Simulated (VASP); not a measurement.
These are LDA (Ceperley-Alder, Perdew-Zunger), VASP's LDA PAW potentials (set 64) (plane waves; VASP) values and carry that method's errors.

Input for VASP

### INCAR
```
SYSTEM  =  MnF2
PREC  =  Accurate; ENCUT  =  620; LREAL  =  .FALSE.
LASPH  =  .TRUE.
EDIFF  =  1E-6; NELM  =  100; ALGO  =  Normal
LMAXMIX  =  4
ISMEAR  =  1; SIGMA  =  0.1
MAGMOM  =  4.4 -4.4 -0.0 0.0 0.0 -0.0
ISPIN  =  2
IBRION  =  2; NSW  =  40; ISIF  =  3
EDIFFG  =  -0.02; PSTRESS  =  450
LWAVE  =  .FALSE.; LCHARG  =  .FALSE.; LORBIT  =  10
```

### POSCAR
```
MnF2
1
    4.0982311072     0.0000000000     0.0000000000
    0.0000000000     4.0982311072     0.0000000000
    0.0000000000     0.0000000000     2.9634983713
Mn F
2 4
Direct
  0.0000000000   0.0000000000   0.0000000000
  0.5000000000   0.5000000000   0.5000000000
  0.3075662896   0.3075662896   0.0000000000
  0.8075662896   0.1924337104   0.5000000000
  0.1924337104   0.8075662896   0.5000000000
  0.6924337104   0.6924337104   0.0000000000
```

File KPOINTS:
```
Automatic mesh
0
Gamma
8 8 10
0 0 0
```

POTCAR, in this order: Mn_pv F (LDA.64 set). Program: vasp_std.

Output

OSZICAR:
```
       N       E                     dE             d eps       ncg     rms          rms(c)
DAV:   1     0.816030137472E+03    0.81603E+03   -0.34992E+04 11704   0.241E+03
DAV:   2     0.344612380654E+02   -0.78157E+03   -0.75132E+03 12688   0.663E+02
DAV:   3    -0.381098150253E+02   -0.72571E+02   -0.71843E+02 12176   0.212E+02
DAV:   4    -0.397873712876E+02   -0.16776E+01   -0.16643E+01 13520   0.318E+01
DAV:   5    -0.398111735716E+02   -0.23802E-01   -0.23801E-01 12040   0.406E+00    0.504E+01
DAV:   6    -0.370945086126E+02    0.27167E+01   -0.14950E+01 15400   0.344E+01    0.289E+01
DAV:   7    -0.371184590451E+02   -0.23950E-01   -0.21831E+00 11880   0.142E+01    0.132E+01
DAV:   8    -0.372139422328E+02   -0.95483E-01   -0.15628E+00 12984   0.741E+00    0.656E+00
DAV:   9    -0.373353306662E+02   -0.12139E+00   -0.23299E-01 13592   0.258E+00    0.442E+00
DAV:  10    -0.374052273890E+02   -0.69897E-01   -0.73416E-01 15480   0.296E+00    0.405E+00
DAV:  11    -0.374121188713E+02   -0.68915E-02   -0.12871E-02 11936   0.700E-01    0.419E+00
DAV:  12    -0.373975692305E+02    0.14550E-01   -0.61348E-02 15080   0.874E-01    0.435E+00
DAV:  13    -0.373004854207E+02    0.97084E-01   -0.18818E+00 15656   0.439E+00    0.426E+00
DAV:  14    -0.370488419405E+02    0.25164E+00   -0.78702E+00 16184   0.999E+00    0.773E+00
DAV:  15    -0.373256660290E+02   -0.27682E+00   -0.93498E+00 15576   0.115E+01    0.299E+00
DAV:  16    -0.373314365344E+02   -0.57705E-02   -0.73158E-02 11832   0.176E+00    0.271E+00
DAV:  17    -0.375226806259E+02   -0.19124E+00   -0.41686E+00 15384   0.699E+00    0.597E+00
DAV:  18    -0.376570966492E+02   -0.13442E+00   -0.13767E+00 15296   0.569E+00    0.817E+00
DAV:  19    -0.376466923518E+02    0.10404E-01   -0.67960E-02 12104   0.247E+00    0.656E+00
DAV:  20    -0.376461615745E+02    0.53078E-03   -0.29824E-03 12600   0.405E-01    0.618E+00
DAV:  21    -0.376280224808E+02    0.18139E-01   -0.45405E-02 14576   0.145E+00    0.478E+00
DAV:  22    -0.376522667247E+02   -0.24244E-01   -0.16465E-01 13928   0.247E+00    0.435E+00
DAV:  23    -0.376497174819E+02    0.25492E-02   -0.35726E-03 11696   0.469E-01    0.399E+00
DAV:  24    -0.376485769982E+02    0.11405E-02   -0.15293E-03 13688   0.306E-01    0.323E+00
DAV:  25    -0.376406289945E+02    0.79480E-02   -0.51985E-02 14496   0.163E+00    0.127E+00
DAV:  26    -0.376447013933E+02   -0.40724E-02   -0.84091E-03 12368   0.702E-01    0.710E-01
DAV:  27    -0.376437973678E+02    0.90403E-03   -0.99358E-04 14928   0.237E-01    0.851E-01
DAV:  28    -0.376462530654E+02   -0.24557E-02   -0.18594E-02 15224   0.871E-01    0.295E-01
DAV:  29    -0.376456722678E+02    0.58080E-03   -0.54966E-03 14760   0.547E-01    0.532E-01
DAV:  30    -0.376462331086E+02   -0.56084E-03   -0.17262E-03 14152   0.276E-01    0.259E-01
DAV:  31    -0.376462808139E+02   -0.47705E-04   -0.21281E-04 14072   0.952E-02    0.132E-01
DAV:  32    -0.376462910812E+02   -0.10267E-04   -0.22317E-05 12720   0.291E-02    0.982E-02
DAV:  33    -0.376462933731E+02   -0.22919E-05   -0.21628E-06  7808   0.921E-03    0.710E-02
DAV:  34    -0.376462978124E+02   -0.44393E-05   -0.41496E-05 14072   0.418E-02    0.112E-02
DAV:  35    -0.376462978298E+02   -0.17460E-07   -0.13246E-06  7096   0.947E-03
   1 F= -.23666544E+02 E0= -.23667284E+02  d E =-.236665E+02  mag=    -0.0000
```

OUTCAR:
```
------------------------ aborting loop because EDIFF is reached ----------------------------------------
  FORCE on cell =-STRESS in cart. coord.  units (eV):
  Direction    XX          YY          ZZ          XY          YZ          ZX
  --------------------------------------------------------------------------------------
  Total       14.0190177     14.0190177     14.0499007      0.0000000      0.0000000      0.0000000
  in kB      451.2638907    451.2638907    452.2579955      0.0000000      0.0000000      0.0000000
  external PRESSURE =       1.5952590 kB  Pullay stress =     450.0000000 kB
  volume of cell :       49.77
      direct lattice vectors                 reciprocal lattice vectors
     4.098231107  0.000000000  0.000000000     0.244007713  0.000000000  0.000000000
     0.000000000  4.098231107  0.000000000     0.000000000  0.244007713  0.000000000
     0.000000000  0.000000000  2.963498371     0.000000000  0.000000000  0.337439025
 POSITION                                       TOTAL-FORCE (eV/Angst)
 -----------------------------------------------------------------------------------
      0.00000      0.00000      0.00000         0.000000     -0.000000      0.000000
      2.04912      2.04912      1.48175         0.000000     -0.000000      0.000000
      1.26048      1.26048      0.00000         0.008025      0.008025      0.000000
      3.30959      0.78864      1.48175         0.008025     -0.008025      0.000000
      0.78864      3.30959      1.48175        -0.008025      0.008025      0.000000
      2.83775      2.83775      0.00000        -0.008025     -0.008025      0.000000
 -----------------------------------------------------------------------------------
    total drift:                                0.000000      0.000000      0.000000
  FREE ENERGIE OF THE ION-ELECTRON SYSTEM (eV)
  ---------------------------------------------------
  free  energy   TOTEN  =       -37.6462978298 eV

  energy  without entropy=      -37.6485161872  energy(sigma->0) =      -37.64703728
  enthalpy is  TOTEN    =       -23.6665442821 eV   P V=       13.9797535477

 total charge

# of ion       s       p       d       tot
------------------------------------------
    1        0.298   6.371   5.488  12.157
    2        0.298   6.371   5.488  12.157
    3        1.724   4.423   0.000   6.148
    4        1.724   4.423   0.000   6.148
    5        1.724   4.423   0.000   6.148
    6        1.724   4.423   0.000   6.148
--------------------------------------------------
tot          7.492  30.436  10.976  48.905

 magnetization (x)

# of ion       s       p       d       tot
------------------------------------------
    1        0.002   0.004   0.758   0.763
    2       -0.002  -0.004  -0.758  -0.763
    3       -0.001   0.013   0.000   0.012
    4        0.001  -0.013   0.000  -0.012
    5        0.001  -0.013   0.000  -0.012
    6       -0.001   0.013   0.000   0.012
--------------------------------------------------
tot          0.000   0.000   0.000   0.000

 reached required accuracy - stopping structural energy minimisation
```
(Selected blocks of OUTCAR.)

The compound is MnF2 in the rutile structure. It was relaxed first under an external pressure of 45 GPa. Rutile is hypothetical at this pressure, since real MnF2 changes to denser phases well below it. The antiferromagnetic order stays, but the Mn moments fall from the starting 4.4 to 0.76 μB, a low-spin state. No high-spin state was compared with it at this pressure here, so this run alone doesn't show which has the lower enthalpy.
